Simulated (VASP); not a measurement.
All values below come from PBE GGA, VASP's PBE PAW potentials (set 64) (plane waves; VASP).

VASP input:

**INCAR**
```
LCHARG = .FALSE.
LMAXMIX = 6
ENCUT = 600   # plane-wave cut-off (eV)
LASPH = .TRUE.   # aspherical one-centre terms
LREAL = .FALSE.   # projection in real space or not
NELM = 100
ISMEAR = -1
PREC = Accurate
ALGO = Normal   # blocked Davidson
ISPIN = 2   # spin-polarised
GGA = PE   # PBE
SIGMA = 0.05   # width (eV)
ISIF = 2   # forces and stress, cell fixed
LORBIT = 11
EDIFF = 1E-6
LWAVE = .FALSE.
SYSTEM = Nd
```

File POSCAR:
```
Nd
1
    3.7742540000     0.0000000000     0.0000000000
   -1.8871270000     3.2686000000     0.0000000000
    0.0000000000     0.0000000000    12.1050770000
Nd
4
Direct
  0.0000000000   0.0000000000   0.0000000000
  0.0000000000   0.0000000000   0.5000000000
  0.3333330000   0.6666670000   0.2500000000
  0.6666670000   0.3333330000   0.7500000000
```

File KPOINTS:
```
K-points
0
gamma
  7 7 2
```

POTCAR, in this order: Nd (PBE.64 set). Program: vasp_std. The INCAR's line for the spin-polarised start is left out here.

Output of the run:

File OUTCAR:
```
 ion  position               nearest neighbor table
   1  0.000  0.000  0.000-
   2  0.000  0.000  0.500-
   3  0.333  0.667  0.250-
   4  0.667  0.333  0.750-
  LATTYP: Found a hexagonal cell.
 ALAT       =     3.7742540000
 C/A-ratio  =     3.2072767228
 Subroutine PRICEL returns:
 Original cell was already a primitive cell.
 Subroutine GETGRP returns: Found 24 space group operations
The static configuration has the point symmetry D_3d.
 The point group associated with its full space group is D_6h.
The dynamic configuration has the point symmetry D_3d.
The overall configuration has the point symmetry D_3d.
 Subroutine INISYM returns: Found 24 space group operations
 Subroutine IBZKPT returns following result:
 Found     16 irreducible k-points:

 Following reciprocal coordinates:
            Coordinates               Weight
  0.000000  0.000000  0.000000      1.000000
  0.142857 -0.000000  0.000000      6.000000
  0.285714 -0.000000  0.000000      6.000000
  0.428571 -0.000000  0.000000      6.000000
  0.142857  0.142857  0.000000      6.000000
  0.285714  0.142857  0.000000     12.000000
  0.428571  0.142857  0.000000      6.000000
  0.285714  0.285714  0.000000      6.000000
  0.000000  0.000000  0.500000      1.000000
  0.142857 -0.000000  0.500000      6.000000
  0.285714 -0.000000  0.500000      6.000000
  0.428571 -0.000000  0.500000      6.000000
  0.142857  0.142857  0.500000      6.000000
  0.285714  0.142857  0.500000     12.000000
  0.428571  0.142857  0.500000      6.000000
  0.285714  0.285714  0.500000      6.000000
   k-points           NKPTS =     16   k-points in BZ     NKDIM =     16   number of bands    NBANDS=     39
   number of dos      NEDOS =    301   number of ions     NIONS =      4
   total plane-waves  NPLWV =  88200
...
```

**OSZICAR**
```
...
DAV:  12    -0.374134469714E+02   -0.55453E+00   -0.86622E+00  4922   0.290E+01    0.749E+01
DAV:  13    -0.432663833292E+02   -0.58529E+01   -0.51702E+00  4848   0.244E+01    0.841E+01
DAV:  14    -0.287337858346E+02    0.14533E+02   -0.12822E+01  4682   0.308E+01    0.605E+01
DAV:  15    -0.266421247921E+02    0.20917E+01   -0.41900E+01  4960   0.391E+01    0.562E+01
DAV:  16    -0.273106407956E+02   -0.66852E+00   -0.16668E+01  4689   0.388E+01    0.550E+01
DAV:  17    -0.256152657759E+02    0.16954E+01   -0.36270E+00  4680   0.198E+01    0.491E+01
DAV:  18    -0.245524105590E+02    0.10629E+01   -0.44623E+00  4977   0.146E+01    0.246E+01
DAV:  19    -0.246776907212E+02   -0.12528E+00   -0.93746E-01  4865   0.632E+00    0.250E+01
DAV:  20    -0.247365115469E+02   -0.58821E-01   -0.39816E-01  4992   0.306E+00    0.245E+01
DAV:  21    -0.247510664447E+02   -0.14555E-01   -0.27670E-01  4992   0.238E+00    0.251E+01
DAV:  22    -0.247427078767E+02    0.83586E-02   -0.21543E-01  4808   0.207E+00    0.241E+01
DAV:  23    -0.247616086923E+02   -0.18901E-01   -0.16161E-01  4992   0.140E+00    0.242E+01
DAV:  24    -0.247643552333E+02   -0.27465E-02   -0.26116E-01  4992   0.227E+00    0.221E+01
DAV:  25    -0.247664432492E+02   -0.20880E-02   -0.16261E-01  4841   0.163E+00    0.220E+01
DAV:  26    -0.247913026799E+02   -0.24859E-01   -0.12951E-01  4736   0.187E+00    0.232E+01
DAV:  27    -0.248142228813E+02   -0.22920E-01   -0.88712E-02  4992   0.118E+00    0.233E+01
DAV:  28    -0.247342335315E+02    0.79989E-01   -0.53731E-01  4936   0.419E+00    0.191E+01
DAV:  29    -0.247323570510E+02    0.18765E-02   -0.17660E-01  4905   0.189E+00    0.187E+01
DAV:  30    -0.247214378223E+02    0.10919E-01   -0.24425E-01  4848   0.338E+00    0.200E+01
DAV:  31    -0.248079724028E+02   -0.86535E-01   -0.15728E-01  4824   0.232E+00    0.197E+01
DAV:  32    -0.251091955628E+02   -0.30122E+00   -0.15734E+00  4544   0.696E+00    0.281E+01
DAV:  33    -0.248881772837E+02    0.22102E+00   -0.67518E-01  4922   0.492E+00    0.222E+01
DAV:  34    -0.248758086623E+02    0.12369E-01   -0.86234E-01  4992   0.516E+00    0.187E+01
DAV:  35    -0.252597715692E+02   -0.38396E+00   -0.16605E+00  4609   0.794E+00    0.245E+01
DAV:  36    -0.254582892219E+02   -0.19852E+00   -0.75559E-01  4992   0.427E+00    0.271E+01
DAV:  37    -0.255008870906E+02   -0.42598E-01   -0.36964E-01  4913   0.201E+00    0.282E+01
DAV:  38    -0.257443632966E+02   -0.24348E+00   -0.49237E-01  4808   0.317E+00    0.324E+01
DAV:  39    -0.258114301793E+02   -0.67067E-01   -0.25699E-01  4953   0.215E+00    0.336E+01
DAV:  40    -0.258822560150E+02   -0.70826E-01   -0.20801E-01  4977   0.161E+00    0.359E+01
DAV:  41    -0.258300972460E+02    0.52159E-01   -0.12669E-01  4937   0.127E+00    0.359E+01
DAV:  42    -0.260595057776E+02   -0.22941E+00   -0.15629E-01  4456   0.220E+00    0.387E+01
DAV:  43    -0.260937813440E+02   -0.34276E-01   -0.10932E-01  4867   0.247E+00    0.397E+01
DAV:  44    -0.261339934294E+02   -0.40212E-01   -0.10393E-01  4953   0.169E+00    0.405E+01
DAV:  45    -0.261145095192E+02    0.19484E-01   -0.55791E-02  4902   0.102E+00    0.405E+01
DAV:  46    -0.260503856657E+02    0.64124E-01   -0.90602E-02  4984   0.194E+00    0.412E+01
DAV:  47    -0.263176308207E+02   -0.26725E+00   -0.84671E-01  4936   0.662E+00    0.473E+01
DAV:  48    -0.262287273787E+02    0.88903E-01   -0.23074E-01  4643   0.423E+00    0.470E+01
DAV:  49    -0.261217534090E+02    0.10697E+00   -0.14725E-01  4960   0.185E+00    0.474E+01
DAV:  50    -0.261142977712E+02    0.74556E-02   -0.95935E-02  4924   0.207E+00    0.474E+01
DAV:  51    -0.264648183411E+02   -0.35052E+00   -0.16668E+00  4392   0.126E+01    0.450E+01
DAV:  52    -0.263909828342E+02    0.73836E-01   -0.34394E-01  4771   0.554E+00    0.443E+01
DAV:  53    -0.263718728473E+02    0.19110E-01   -0.24852E-01  4928   0.311E+00    0.444E+01
DAV:  54    -0.262340171671E+02    0.13786E+00   -0.32908E-01  4913   0.344E+00    0.430E+01
DAV:  55    -0.262396490697E+02   -0.56319E-02   -0.24648E-01  4969   0.265E+00    0.431E+01
DAV:  56    -0.262024506720E+02    0.37198E-01   -0.28536E+00  4737   0.145E+01    0.364E+01
DAV:  57    -0.258982743229E+02    0.30418E+00   -0.14104E+00  4948   0.981E+00    0.283E+01
DAV:  58    -0.251266156987E+02    0.77166E+00   -0.30687E+00  4784   0.140E+01    0.162E+01
DAV:  59    -0.254721228657E+02   -0.34551E+00   -0.14056E+00  4878   0.726E+00    0.144E+01
DAV:  60    -0.256547213016E+02   -0.18260E+00   -0.15341E+00  4968   0.534E+00    0.127E+01
DAV:  61    -0.257016194557E+02   -0.46898E-01   -0.11723E+00  4960   0.547E+00    0.107E+01
DAV:  62    -0.257224357872E+02   -0.20816E-01   -0.76448E-01  4984   0.413E+00    0.103E+01
DAV:  63    -0.257569732118E+02   -0.34537E-01   -0.51777E-01  4961   0.329E+00    0.991E+00
DAV:  64    -0.257958990688E+02   -0.38926E-01   -0.40882E-01  4912   0.287E+00    0.101E+01
DAV:  65    -0.258268500273E+02   -0.30951E-01   -0.21531E-01  4961   0.204E+00    0.100E+01
DAV:  66    -0.258362302813E+02   -0.93803E-02   -0.56630E-01  4776   0.768E+00    0.102E+01
DAV:  67    -0.259544420914E+02   -0.11821E+00   -0.48811E-01  4961   0.811E+00    0.853E+00
DAV:  68    -0.259543362624E+02    0.10583E-03   -0.45027E-01  4962   0.560E+00    0.719E+00
DAV:  69    -0.259597861325E+02   -0.54499E-02   -0.30167E-01  4976   0.385E+00    0.713E+00
DAV:  70    -0.259769647531E+02   -0.17179E-01   -0.11976E-01  4898   0.190E+00    0.695E+00
DAV:  71    -0.260140456176E+02   -0.37081E-01   -0.22757E-01  4744   0.508E+00    0.757E+00
DAV:  72    -0.260235690467E+02   -0.95234E-02   -0.74513E-02  4865   0.231E+00    0.715E+00
DAV:  73    -0.260271689050E+02   -0.35999E-02   -0.74742E-01  4776   0.626E+00    0.636E+00
DAV:  74    -0.260184448133E+02    0.87241E-02   -0.18911E-01  4907   0.418E+00    0.599E+00
DAV:  75    -0.260076470486E+02    0.10798E-01   -0.23152E-01  4992   0.312E+00    0.569E+00
DAV:  76    -0.260184765434E+02   -0.10829E-01   -0.69817E-02  4780   0.211E+00    0.555E+00
DAV:  77    -0.260157192299E+02    0.27573E-02   -0.40752E-02  4977   0.121E+00    0.504E+00
DAV:  78    -0.260194267644E+02   -0.37075E-02   -0.71474E-02  4968   0.200E+00    0.455E+00
DAV:  79    -0.260041565839E+02    0.15270E-01   -0.14162E-01  4745   0.285E+00    0.392E+00
DAV:  80    -0.259851812932E+02    0.18975E-01   -0.17610E-01  4857   0.265E+00    0.251E+00
DAV:  81    -0.260023980682E+02   -0.17217E-01   -0.11619E-01  4793   0.366E+00    0.247E+00
DAV:  82    -0.260091097736E+02   -0.67117E-02   -0.87165E-02  4948   0.249E+00    0.213E+00
DAV:  83    -0.260044854045E+02    0.46244E-02   -0.56919E-02  4984   0.172E+00    0.158E+00
DAV:  84    -0.260094014106E+02   -0.49160E-02   -0.20264E-02  4945   0.134E+00    0.150E+00
DAV:  85    -0.260123331546E+02   -0.29317E-02   -0.10113E-02  4992   0.887E-01    0.157E+00
DAV:  86    -0.260109575442E+02    0.13756E-02   -0.70654E-03  4817   0.852E-01    0.127E+00
DAV:  87    -0.260201429545E+02   -0.91854E-02   -0.82224E-03  4992   0.936E-01    0.136E+00
DAV:  88    -0.260237441386E+02   -0.36012E-02   -0.59810E-03  4955   0.604E-01    0.151E+00
DAV:  89    -0.260282839026E+02   -0.45398E-02   -0.66715E-03  4736   0.707E-01    0.130E+00
DAV:  90    -0.260306066501E+02   -0.23227E-02   -0.57946E-03  4954   0.537E-01    0.122E+00
DAV:  91    -0.260255513103E+02    0.50553E-02   -0.30392E-03  4810   0.621E-01    0.138E+00
DAV:  92    -0.260313465891E+02   -0.57953E-02   -0.11312E-02  4872   0.994E-01    0.114E+00
DAV:  93    -0.260350683033E+02   -0.37217E-02   -0.20034E-02  4945   0.107E+00    0.982E-01
DAV:  94    -0.260363110438E+02   -0.12427E-02   -0.16146E-02  4865   0.102E+00    0.858E-01
DAV:  95    -0.260364700598E+02   -0.15902E-03   -0.40963E-03  4778   0.586E-01    0.719E-01
DAV:  96    -0.260369304912E+02   -0.46043E-03   -0.90265E-03  4776   0.702E-01    0.760E-01
DAV:  97    -0.260379697257E+02   -0.10392E-02   -0.24359E-03  4826   0.455E-01    0.605E-01
DAV:  98    -0.260386806249E+02   -0.71090E-03   -0.45005E-03  4880   0.388E-01    0.579E-01
DAV:  99    -0.260389574511E+02   -0.27683E-03   -0.17690E-03  4977   0.279E-01    0.575E-01
DAV: 100    -0.260394790574E+02   -0.52161E-03   -0.31690E-03  4920   0.302E-01
   1 F= -.26039479E+02 E0= -.25984521E+02  d E =-.109915E+00  mag=    16.9498
```

### OUTCAR
```
------------------------ aborting loop EDIFF was not reached (unconverged)  ----------------------------
  FORCE on cell =-STRESS in cart. coord.  units (eV):
  Direction    XX          YY          ZZ          XY          YZ          ZX
  --------------------------------------------------------------------------------------
  Total       -0.7025085     -0.7025085     -0.6479737     -0.0000000      0.0000000      0.0000000
  in kB       -7.5370551     -7.5370559     -6.9519640     -0.0000000      0.0000000      0.0000000
  external PRESSURE =      -7.3420250 kB  Pullay stress =       0.0000000 kB
  volume of cell :      149.33
      direct lattice vectors                 reciprocal lattice vectors
     3.774254000  0.000000000  0.000000000     0.264953021  0.152970691  0.000000000
    -1.887127000  3.268600000  0.000000000     0.000000000  0.305941382  0.000000000
     0.000000000  0.000000000 12.105077000     0.000000000  0.000000000  0.082609966
 POSITION                                       TOTAL-FORCE (eV/Angst)
 -----------------------------------------------------------------------------------
      0.00000      0.00000      0.00000        -0.000000      0.000000     -0.000000
      0.00000      0.00000      6.05254        -0.000000      0.000000     -0.000000
     -0.00000      2.17907      3.02627         0.000000      0.000000     -0.000000
      1.88713      1.08953      9.07881        -0.000000     -0.000000      0.000000
 -----------------------------------------------------------------------------------
    total drift:                                0.000000     -0.000000      0.000000
  FREE ENERGIE OF THE ION-ELECTRON SYSTEM (eV)
  ---------------------------------------------------
  free  energy   TOTEN  =       -26.0394790574 eV

  energy  without entropy=      -25.9295638558  energy(sigma->0) =      -25.98452146

 total charge

# of ion       s       p       d       f       tot
--------------------------------------------------
    1        2.024   5.389   0.488   3.302  11.203
    2        2.024   5.389   0.488   3.302  11.203
    3        2.025   5.382   0.491   3.313  11.211
    4        2.025   5.382   0.491   3.313  11.211
--------------------------------------------------
tot          8.097  21.542   1.958  13.230  44.828

 magnetization (x)

# of ion       s       p       d       f       tot
--------------------------------------------------
    1       -0.004  -0.088   0.225   3.288   3.421
    2       -0.004  -0.088   0.225   3.288   3.421
    3       -0.005  -0.087   0.206   3.296   3.410
    4       -0.005  -0.087   0.206   3.296   3.410
--------------------------------------------------
tot         -0.017  -0.349   0.861  13.167  13.661
```
(Selected blocks of OUTCAR.)

File stdout:
```
...
 -----------------------------------------------------------------------------
|                                                                             |
|           W    W    AA    RRRRR   N    N  II  N    N   GGGG   !!!           |
|           W    W   A  A   R    R  NN   N  II  NN   N  G    G  !!!           |
|           W    W  A    A  R    R  N N  N  II  N N  N  G       !!!           |
|           W WW W  AAAAAA  RRRRR   N  N N  II  N  N N  G  GGG   !            |
|           WW  WW  A    A  R   R   N   NN  II  N   NN  G    G                |
|           W    W  A    A  R    R  N    N  II  N    N   GGGG   !!!           |
|                                                                             |
|     The electronic self-consistency was not achieved in the given           |
|     number of steps (NELM). The forces and other quantities evaluated       |
|     might not be reliable so examine the results carefully. If you find     |
|     spurious results, we suggest increasing NELM, if you were close to      |
|     convergence or switching to a different ALGO or adjusting the           |
|     density mixing parameters otherwise.                                    |
|                                                                             |
 -----------------------------------------------------------------------------

 -----------------------------------------------------------------------------
|                                                                             |
|           W    W    AA    RRRRR   N    N  II  N    N   GGGG   !!!           |
|           W    W   A  A   R    R  NN   N  II  NN   N  G    G  !!!           |
|           W    W  A    A  R    R  N N  N  II  N N  N  G       !!!           |
|           W WW W  AAAAAA  RRRRR   N  N N  II  N  N N  G  GGG   !            |
|           WW  WW  A    A  R   R   N   NN  II  N   NN  G    G                |
|           W    W  A    A  R    R  N    N  II  N    N   GGGG   !!!           |
|                                                                             |
|     Your highest band is occupied at some k-points! Unless you are          |
|     performing a calculation for an insulator or semiconductor, without     |
|     unoccupied bands, you have included TOO FEW BANDS!! Please increase     |
|     the parameter NBANDS in file INCAR to ensure that the highest band      |
|     is unoccupied at all k-points. It is always recommended to include      |
|     a few unoccupied bands to accelerate the convergence of                 |
|     molecular-dynamics runs (even for insulators or semiconductors),        |
|     since the presence of unoccupied bands improves wavefunction            |
|     prediction and helps to suppress 'band-crossings'.                      |
|                                                                             |
 -----------------------------------------------------------------------------

   1 F= -.26039479E+02 E0= -.25984521E+02  d E =-.109915E+00  mag=    16.9498
```

The run did not converge; its last values are not results.

The run has a spin-polarised start.

The structure comes from a computed database's Nd entry; how it stands against other phases isn't given here. The cell was not relaxed at this level. The run is one of a series of settings (ENCUT = 600 against the base run), some of them coarse on purpose. VASP warned that the highest band is occupied, so more bands are needed.
